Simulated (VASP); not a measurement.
Input of a VASP 6.6.1 run:

INCAR

```
PREC = Accurate ; ENCUT = 520
EDIFF = 1E-6 ; ISMEAR = 0
SIGMA = 0.1 ; LREAL = F
LASPH = T ; NELM = 80
ALGO = Normal ; ISIF = 2
LWAVE = F ; LCHARG = F
GGA = PE ; NBANDS = 56
```

KPOINTS

```
Automatic mesh
0
Gamma
  3 3 4
```

File POSCAR:

```
NbGa3Pt4
1.0
    3.9936800000      3.7500690000     -0.0060880000
    3.9500100000     -3.7029300000     -0.0562580000
    0.0306490000     -0.0266230000     -3.7278490000
Ga Pt Nb
3 4 1
Direct
    0.2731702372      0.2710319266      0.5232688410
    0.7595325994      0.7350660982      0.5164086896
    0.0091517242     -0.0056744269     -0.0140629311
    0.5035912803      0.9845380169      0.0451748439
    1.0005139223      0.4887247113      0.0164462660
    0.4892118927      0.4896575409      0.0060382070
    0.2094602535      0.7945362538      0.5318811962
    0.7489110631      0.2308050264      0.5346243907
```

Potentials or basis: VASP PAW PBE potentials, release 64 (Ga_d, Pt, Nb_sv).

Launch:

```console
$ cat potpaw_PBE.64/Ga_d/POTCAR potpaw_PBE.64/Pt/POTCAR potpaw_PBE.64/Nb_sv/POTCAR > POTCAR
$ mpirun -np 1 vasp_std > vasp.out
```

Task: Estimate the largest force.

Result: 3.199 eV/Å.

Task: Estimate the pressure.

Result: 35.7 GPa.

Forces on the atoms (eV/Å):
```
Ga  -0.912 -0.869  0.366
Ga  -1.141 -0.729  0.051
Ga   0.114 -0.707 -3.118
Pt   0.346  0.380  0.514
Pt  -0.588 -0.030 -0.665
Pt   1.125  0.018 -0.594
Pt  -0.081  1.221  1.907
Nb   1.138  0.717  1.538
```

Caveat: the k mesh is coarse (spacing up to 0.42 Å⁻¹), so the values aren't converged; the pressure on the cell as given is tens of GPa. Spin-orbit coupling is left out, which matters for the levels of Pt.

Timing: the PBE single point behind this (8 atoms in its input) needed 61 s of wall time on one MPI rank of Intel Xeon 6975P-C (Granite Rapids). The host was shared with other jobs, which can slow a run.
